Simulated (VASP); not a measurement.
Data:

```yaml
crystal:
  lattice:
    - [0.00000, 2.46425, 2.46425]
    - [2.46425, 0.00000, 2.46425]
    - [2.46425, 2.46425, 0.00000]
  atoms:
    - { symbol: Pb, position: [0.00000, 0.00000, 0.00000] }
```

Computed with PBEsol GGA, VASP's PBE PAW potentials (set 64) (plane waves; VASP 6.6.1). Numerical set-up: 480 eV cut-off, 16×16×16 Γ-centred mesh, first-order Methfessel-Paxton smearing of 0.10 eV, potentials Pb_d.

Each row applies one change to this cell, which was relaxed at other settings and keeps the small stress of the first row; at a fixed cut-off the stress holds a Pulay part, so it need not integrate to ΔE exactly. Stress is in GPa, positive when the cell is compressed.

```json
[
 {"change": "none", "ΔE (meV/atom)": "0.0", "σxx": "0.00", "σyy": "0.00", "σzz": "0.00", "largest shear component, with its sign (GPa)": "0.00", "largest force (eV/Å)": "0.000"},
 {"change": "isotropic strain of +0.5 %", "ΔE (meV/atom)": "0.9", "σxx": "-0.72", "σyy": "-0.72", "σzz": "-0.72", "largest shear component, with its sign (GPa)": "0.00", "largest force (eV/Å)": "0.000"},
 {"change": "isotropic strain of -0.5 %", "ΔE (meV/atom)": "1.2", "σxx": "0.78", "σyy": "0.78", "σzz": "0.78", "largest shear component, with its sign (GPa)": "0.00", "largest force (eV/Å)": "0.000"},
 {"change": "isotropic strain of +1.0 %", "ΔE (meV/atom)": "3.7", "σxx": "-1.39", "σyy": "-1.39", "σzz": "-1.39", "largest shear component, with its sign (GPa)": "0.00", "largest force (eV/Å)": "0.000"},
 {"change": "isotropic strain of -1.0 %", "ΔE (meV/atom)": "___", "σxx": "___", "σyy": "___", "σzz": "___", "largest shear component, with its sign (GPa)": "___", "largest force (eV/Å)": "___"},
 {"change": "isotropic strain of +1.5 %", "ΔE (meV/atom)": "8.5", "σxx": "-2.01", "σyy": "-2.01", "σzz": "-2.01", "largest shear component, with its sign (GPa)": "0.00", "largest force (eV/Å)": "0.000"},
 {"change": "isotropic strain of -1.5 %", "ΔE (meV/atom)": "10.4", "σxx": "2.53", "σyy": "2.53", "σzz": "2.53", "largest shear component, with its sign (GPa)": "0.00", "largest force (eV/Å)": "0.000"},
 {"change": "isotropic strain of +2.0 %", "ΔE (meV/atom)": "15.0", "σxx": "-2.57", "σyy": "-2.57", "σzz": "-2.57", "largest shear component, with its sign (GPa)": "0.00", "largest force (eV/Å)": "0.000"},
 {"change": "isotropic strain of -2.0 %", "ΔE (meV/atom)": "18.7", "σxx": "3.50", "σyy": "3.50", "σzz": "3.50", "largest shear component, with its sign (GPa)": "0.00", "largest force (eV/Å)": "0.000"},
 {"change": "isotropic strain of +2.5 %", "ΔE (meV/atom)": "23.1", "σxx": "-3.07", "σyy": "-3.07", "σzz": "-3.07", "largest shear component, with its sign (GPa)": "0.00", "largest force (eV/Å)": "0.000"},
 {"change": "isotropic strain of -2.5 %", "ΔE (meV/atom)": "29.7", "σxx": "4.55", "σyy": "4.55", "σzz": "4.55", "largest shear component, with its sign (GPa)": "0.00", "largest force (eV/Å)": "0.000"},
 {"change": "isotropic strain of +3.0 %", "ΔE (meV/atom)": "32.7", "σxx": "-3.52", "σyy": "-3.52", "σzz": "-3.52", "largest shear component, with its sign (GPa)": "0.00", "largest force (eV/Å)": "0.000"},
 {"change": "isotropic strain of -3.0 %", "ΔE (meV/atom)": "___", "σxx": "___", "σyy": "___", "σzz": "___", "largest shear component, with its sign (GPa)": "___", "largest force (eV/Å)": "___"}
]
```

Question: Complete the blanks.

Answer: 
- isotropic strain of -1.0 %, ΔE (meV/atom): 4.7
- isotropic strain of -1.0 %, σxx: 1.62
- isotropic strain of -1.0 %, σyy: 1.62
- isotropic strain of -1.0 %, σzz: 1.62
- isotropic strain of -1.0 %, largest shear component, with its sign (GPa): 0.00
- isotropic strain of -1.0 %, largest force (eV/Å): 0.000
- isotropic strain of -3.0 %, ΔE (meV/atom): 43.4
- isotropic strain of -3.0 %, σxx: 5.67
- isotropic strain of -3.0 %, σyy: 5.67
- isotropic strain of -3.0 %, σzz: 5.67
- isotropic strain of -3.0 %, largest shear component, with its sign (GPa): 0.00
- isotropic strain of -3.0 %, largest force (eV/Å): 0.000

Failed runs are left out, and for metals the shear rows, which the mesh's noise covers.

The compound is Pb in the fcc structure.
